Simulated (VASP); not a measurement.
Input of a VASP 6.6.1 run:

The input INCAR:

```
PREC = Accurate
ENCUT = 450
EDIFF = 1E-7
ISMEAR = 0
SIGMA = 0.05
LREAL = False
LASPH = True
NELM = 120
ALGO = Normal
ISIF = 2
LWAVE = False
LCHARG = False
LDIPOL = True
IDIPOL = 3
DIPOL = 0.5 0.5 0.366
GGA = PE
IVDW = 12
IBRION = 2
NSW = 40
EDIFFG = -0.003
GGA_COMPAT = False
NELMIN = 4
NELMDL = -8
```

KPOINTS

```
Automatic mesh
0
Gamma
  9 9 1
```

Contents of POSCAR:

```
AlAs
1.0
    4.0381638297      0.0000000000      0.0000000000
   -2.0190819148      3.4971524611      0.0000000000
    0.0000000000      0.0000000000     18.4172773816
Al As
2 2
Selective dynamics
Direct
    0.3333333333      0.6666666667      0.2733277881  F F T
    1.0000000000      1.0000000000      0.4581809455  F F T
    0.6666666667      0.3333333333      0.2443357890  F F F
    0.6666666667      1.3333333333      0.4871914052  F F T
```

Potentials or basis: VASP PAW PBE potentials, release 64 (Al, As).

The run is started by

```console
$ cat potpaw_PBE.64/Al/POTCAR potpaw_PBE.64/As/POTCAR > POTCAR
$ mpirun -np 1 vasp_std > vasp.out
```

Q: What does it give for the dispersion energy per atom?

A: -0.180 eV.

Q: Estimate the band gap on the k mesh.

A: 1.01 eV, indirect (least direct gap 1.26 eV).

Q: What does it give for the energy gained by relaxing?

A: 1.6 meV/atom.

Step by step:
```tsv
step	energy change (eV)	largest force on free atoms (eV/Å)	pressure (GPa)
1	0.0000	0.0421	-0.22
2	-0.0002	0.0412	-0.21
3	-0.0008	0.0384	-0.20
4	-0.0016	0.0328	-0.18
5	-0.0025	0.0304	-0.14
6	-0.0026	0.0393	-0.13
7	-0.0033	0.0357	-0.14
8	-0.0049	0.0242	-0.17
9	-0.0062	0.0205	-0.22
10	-0.0062	0.0259	-0.18
11	-0.0063	0.0050	-0.20
12	-0.0063	0.0049	-0.20
13	-0.0063	0.0020	-0.20
```

The PBE+D3(BJ) relaxation behind this (4 atoms in its input) took 6.2 min (wall time) on one MPI rank of Intel Xeon 6975P-C. The host was shared with other jobs.
